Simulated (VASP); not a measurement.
Level of theory: modified Becke-Johnson potential (mBJ), VASP's PBE PAW potentials (set 64) (plane waves; VASP 6.6.1).

VASP ran on this input.

File KPOINTS_OPT:
```
k-points along high-symmetry lines
15
Line-mode
Reciprocal
  0.000000   0.000000   0.000000 ! GAMMA
  0.500000   0.500000   0.000000 ! S

  0.000000   0.000000   0.000000 ! GAMMA
  0.000000   0.000000   0.500000 ! Z

  0.000000   0.000000   0.000000 ! GAMMA
  0.500000   0.000000   0.000000 ! X

  0.000000   0.000000   0.000000 ! GAMMA
  0.000000   0.500000   0.000000 ! Y

  0.000000   0.000000   0.000000 ! GAMMA
  0.500000   0.000000   0.500000 ! U

  0.000000   0.000000   0.000000 ! GAMMA
  0.000000   0.500000   0.500000 ! T

  0.500000   0.500000   0.000000 ! S
  0.500000   0.500000   0.500000 ! R

  0.000000   0.000000   0.500000 ! Z
  0.500000   0.500000   0.500000 ! R
```

File POSCAR:
```
BAs
1.0
  3.3130282996   0.0000000000   0.0000000000
  0.0000000000   3.3130282996   0.0000000000
  0.0000000000   0.0000000000   4.8248323200
B As
2 2
Direct
  0.0000000000   0.0000000000   0.0000000000
  0.5000000000   0.5000000000   0.5000000000
  0.5000000000   0.0000000000   0.2500000000
  0.0000000000   0.5000000000   0.7500000000
```

**KPOINTS**
```
Automatic
0
Gamma
  7 7 5
```

### INCAR
```
! general
SYSTEM  = BAs
PREC    = Accurate
ENCUT   = 520
LREAL   = .FALSE.   ! projection in real space or not
LASPH   = .TRUE.   ! aspherical one-centre terms

! electronic loop
EDIFF   = 1E-6   ! SCF stop (eV)
NELM    = 200   ! most electronic steps
ALGO    = Normal   ! blocked Davidson
LMAXMIX = 4   ! l cut-off of mixed one-centre charges
LMIXTAU = .TRUE.

! smearing
ISMEAR  = 0
SIGMA   = 0.05   ! width (eV)

! functional
METAGGA = MBJ

! ions
ISIF    = 0

! output
LWAVE   = .FALSE.
LCHARG  = .FALSE.
LORBIT  = 11
```

POTCAR, in this order: B As (PBE.64 set). Program: vasp_std. Read from the step before: WAVECAR.

Output

OSZICAR:
```
       N       E                     dE             d eps       ncg     rms          rms(c)
DAV:   1     0.231048962517E+03    0.23105E+03   -0.21424E+00   728   0.187E+01    0.162E+00
DAV:   2     0.230881761276E+03   -0.16720E+00   -0.20882E+00   720   0.146E+01    0.352E+00
DAV:   3     0.230796156923E+03   -0.85604E-01   -0.64247E-02   916   0.177E+00    0.413E+00
DAV:   4     0.231150709082E+03    0.35455E+00   -0.10620E-02   856   0.949E-01    0.340E+00
DAV:   5     0.231868131201E+03    0.71742E+00   -0.99153E-02   828   0.228E+00    0.204E+00
DAV:   6     0.232149166107E+03    0.28103E+00   -0.16311E-02   780   0.869E-01    0.145E+00
DAV:   7     0.232211030861E+03    0.61865E-01   -0.20172E-03   864   0.447E-01    0.126E+00
DAV:   8     0.232203569928E+03   -0.74609E-02   -0.81010E-03   856   0.599E-01    0.697E-01
DAV:   9     0.232208334436E+03    0.47645E-02   -0.36761E-03   904   0.411E-01    0.274E-01
DAV:  10     0.232227235356E+03    0.18901E-01   -0.54386E-04   968   0.174E-01    0.985E-02
DAV:  11     0.232217799324E+03   -0.94360E-02   -0.37452E-04   760   0.187E-01    0.148E-02
DAV:  12     0.232219706010E+03    0.19067E-02   -0.28802E-04   760   0.149E-01    0.331E-02
DAV:  13     0.232217146464E+03   -0.25595E-02   -0.56715E-05   760   0.695E-02    0.602E-03
DAV:  14     0.232218658414E+03    0.15120E-02   -0.72541E-06   868   0.233E-02    0.131E-02
DAV:  15     0.232217460839E+03   -0.11976E-02   -0.22384E-06   588   0.137E-02    0.205E-03
DAV:  16     0.232217762891E+03    0.30205E-03   -0.34998E-07   400   0.622E-03    0.107E-03
DAV:  17     0.232218255415E+03    0.49252E-03   -0.48247E-08   396   0.227E-03    0.243E-04
DAV:  18     0.232218329458E+03    0.74043E-04   -0.45834E-08   368   0.148E-03    0.216E-04
DAV:  19     0.232218384664E+03    0.55206E-04   -0.68960E-09   384   0.679E-04    0.186E-04
DAV:  20     0.232218377150E+03   -0.75134E-05   -0.23510E-09   368   0.410E-04    0.653E-05
DAV:  21     0.232218389674E+03    0.12523E-04   -0.48174E-10   372   0.195E-04    0.505E-05
DAV:  22     0.232218397706E+03    0.80325E-05   -0.27377E-10   368   0.146E-04    0.650E-05
DAV:  23     0.232218406925E+03    0.92183E-05   -0.63003E-11   372   0.604E-05    0.268E-05
DAV:  24     0.232218411199E+03    0.42748E-05   -0.25089E-11   364   0.414E-05    0.290E-06
DAV:  25     0.232218409823E+03   -0.13769E-05   -0.48198E-12   372   0.171E-05    0.409E-06
DAV:  26     0.232218410810E+03    0.98710E-06    0.15897E-13   364   0.686E-06
   1 F= 0.23221841E+03 E0= 0.23221841E+03  d E =-.130655E-15
       N       E                     dE             ncg
       N       E                     dE             ncg
       N       E                     dE             ncg
       N       E                     dE             ncg
```

**OUTCAR**
```
------------------------ aborting loop because EDIFF is reached ----------------------------------------
  volume of cell :       52.96
      direct lattice vectors                 reciprocal lattice vectors
     3.313028300  0.000000000  0.000000000     0.301838653  0.000000000  0.000000000
     0.000000000  3.313028300  0.000000000     0.000000000  0.301838653  0.000000000
     0.000000000  0.000000000  4.824832320     0.000000000  0.000000000  0.207261089
  FREE ENERGIE OF THE ION-ELECTRON SYSTEM (eV)
  ---------------------------------------------------
  free  energy   TOTEN  =       232.2184108096 eV

  energy  without entropy=      232.2184108096  energy(sigma->0) =      232.21841081

     CMBJ =    1.0000

     CMBJA=   -0.0120

     CMBJB=    1.0230

     CMBJE=    0.5000

    CMBJ =    1.2144

 total charge

# of ion       s       p       d       tot
------------------------------------------
    1        0.675   1.190   0.000   1.864
    2        0.675   1.190   0.000   1.864
    3        1.197   1.730   0.108   3.035
    4        1.197   1.730   0.108   3.035
--------------------------------------------------
tot          3.744   5.840   0.215   9.799
```
(Selected blocks of OUTCAR.)

### OUTCAR
```
 val. band max:        6.3426679759   @ k =   0.0000   0.0000   0.0000

 cond. band min:       7.8475506098   @ k =   0.4286   0.4286   0.0000


 Fermi energy:         6.6081758082

 k-point     1 :       0.0000    0.0000    0.0000
  band No.  band energies     occupation
      1      -9.2909      2.00000
      2      -5.0383      2.00000
      3      -2.6484      2.00000
      4       2.3784      2.00000
      5       2.3784      2.00000
      6       6.0181      2.00000
      7       6.3427      2.00000
      8       6.3427      2.00000
      9       8.3500      0.00000
     10       8.6002      0.00000
     11      10.0043      0.00000
     12      10.0043      0.00000

 k-point     2 :       0.1429    0.0000    0.0000
  band No.  band energies     occupation
      1      -9.0572      2.00000
      2      -4.9754      2.00000
      3      -2.5019      2.00000
      4       1.3209      2.00000
      5       2.5803      2.00000
      6       4.8223      2.00000
      7       5.1765      2.00000
      8       6.2163      2.00000
      9       8.6721      0.00000
     10      10.2599      0.00000
     11      10.2699      0.00000
     12      10.3147      0.00000

 k-point     3 :       0.2857    0.0000    0.0000
  band No.  band energies     occupation
      1      -8.3704      2.00000
      2      -5.1047      2.00000
      3      -2.0994      2.00000
      4       0.2085      2.00000
      5       2.4394      2.00000
      6       3.1587      2.00000
      7       3.4725      2.00000
      8       5.7741      2.00000
      9       9.2869      0.00000
     10      10.9464      0.00000
     11      11.0189      0.00000
     12      11.7295      0.00000

 k-point     4 :       0.4286    0.0000    0.0000
  band No.  band energies     occupation
      1      -7.2912      2.00000
      2      -6.0163      2.00000
      3      -1.2326      2.00000
      4       0.3300      2.00000
      5       0.5207      2.00000
      6       1.7810      2.00000
...
```

mBJ is a potential without an energy functional, so only the levels count.

The compound is BAs in the zinc blende structure. This cell is a film held at an in-plane strain of -2 % and -2 %.
